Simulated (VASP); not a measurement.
# GeH2C: single point with PBE+D3(BJ)

Slab: GeH2C, a slab with vacuum.

```
C Ge H
1.0
     3.25251    0.00000    0.00000
    -1.62626    2.81676    0.00000
     0.00000    0.00000   32.00000
C Ge H
1 1 2
Direct
  0.33333 0.66667 0.50963
  0.66667 0.33333 0.49045
  0.33333 0.66667 0.54406
  0.66667 0.33333 0.44211
```

The cell was built by a generator and needn't be a form met in nature.

```json
{
  "Program": "VASP 6.6.1",
  "Task": "single point",
  "Functional": "PBE",
  "Dispersion": "D3(BJ)",
  "Potentials or basis": "VASP PAW PBE potentials, release 64 (C, Ge_d, H)",
  "Cutoff": "520 eV",
  "k mesh": "9 × 9 × 1",
  "Occupations": "gaussian, width 0.1 eV",
  "Spin": "no spin polarisation",
  "Dipole correction": "yes",
  "Further INCAR settings": "ALGO = Fast; EDIFF = 1e-07; NBANDS = 18"
}
```

```
Largest force                          : 0.034 eV/Å
Band gap on the k mesh                 : 3.34 eV, direct
Dispersion energy per atom             : -0.079 eV
Ionisation potential of the upper face : 4.22 eV
```

Forces on the atoms (eV/Å):
```
C    0.000  0.000 -0.034
Ge   0.000  0.000 -0.021
H    0.000  0.000  0.024
H    0.000  0.000  0.030
```

Levels at points of the mesh, in eV from the valence-band top:
| k point | band 8 | band 9 | band 10 | band 11 | band 12 | band 13 |
| --- | --- | --- | --- | --- | --- | --- |
| (0.00, 0.00, 0.00) | -2.56 | 0.00 | 0.00 | 3.34 | 4.22 | 4.43 |

Wall time 110 s on 1 thread of Intel(R) Xeon(R) Platinum 8259CL CPU @ 2.50GHz (Skylake/Cascade Lake), on a shared host, peak memory 0.41 GiB.
